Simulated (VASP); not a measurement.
OSZICAR of a VASP run on Ag$_{2}$O (cuprite):

OSZICAR:
```
       N       E                     dE             d eps       ncg     rms          rms(c)
DAV:   1     0.411818341593E+03    0.41182E+03   -0.29174E+04  1320   0.164E+03
DAV:   2     0.140910782304E+02   -0.39773E+03   -0.38698E+03  1470   0.367E+02
DAV:   3    -0.100884299130E+02   -0.24180E+02   -0.23690E+02  1510   0.876E+01
DAV:   4    -0.104512330959E+02   -0.36280E+00   -0.36169E+00  1425   0.112E+01
DAV:   5    -0.104548211618E+02   -0.35881E-02   -0.35863E-02  1550   0.111E+00    0.216E+01
DAV:   6    -0.634300450043E+01    0.41118E+01   -0.27280E+01  1631   0.381E+01    0.123E+01
DAV:   7    -0.603265272348E+01    0.31035E+00   -0.25685E+00  1445   0.132E+01    0.893E+00
DAV:   8    -0.615466295695E+01   -0.12201E+00   -0.16876E+00  1446   0.706E+00    0.416E+00
DAV:   9    -0.601682342152E+01    0.13784E+00   -0.42274E-01  1653   0.407E+00    0.974E-01
DAV:  10    -0.601542994116E+01    0.13935E-02   -0.40190E-02  1359   0.117E+00    0.250E-01
DAV:  11    -0.601542527715E+01    0.46640E-05   -0.11799E-03  1577   0.199E-01    0.157E-01
DAV:  12    -0.601548281362E+01   -0.57536E-04   -0.20600E-04  1484   0.129E-01    0.515E-02
DAV:  13    -0.601544458846E+01    0.38225E-04   -0.12733E-04  1938   0.949E-02    0.134E-02
DAV:  14    -0.601544663594E+01   -0.20475E-05   -0.20196E-05  1354   0.285E-02    0.127E-02
DAV:  15    -0.601544580045E+01    0.83549E-06   -0.38622E-06  1453   0.129E-02    0.203E-03
DAV:  16    -0.601544568527E+01    0.11518E-06   -0.25626E-07  1018   0.473E-03    0.144E-03
DAV:  17    -0.601544570410E+01   -0.18826E-07   -0.29568E-08   717   0.113E-03
   1 F= -.60154457E+01 E0= -.60156194E+01  d E =0.521234E-03
```

Which electronic solver shows in the log?

It is blocked Davidson (ALGO = Normal, or the opening steps of other solvers). The INCAR had ALGO = Normal.

Can the final energy be trusted as converged?

The calculation finished and met its thresholds. It stopped with EDIFF = 1E-7, NELM = 100 (optB88-vdW, plane waves, VASP's PBE PAW potentials (set 64)).

The compound is Ag2O in the cuprite structure. This cell is one point of a volume scan, at 0.97 of the reference volume.
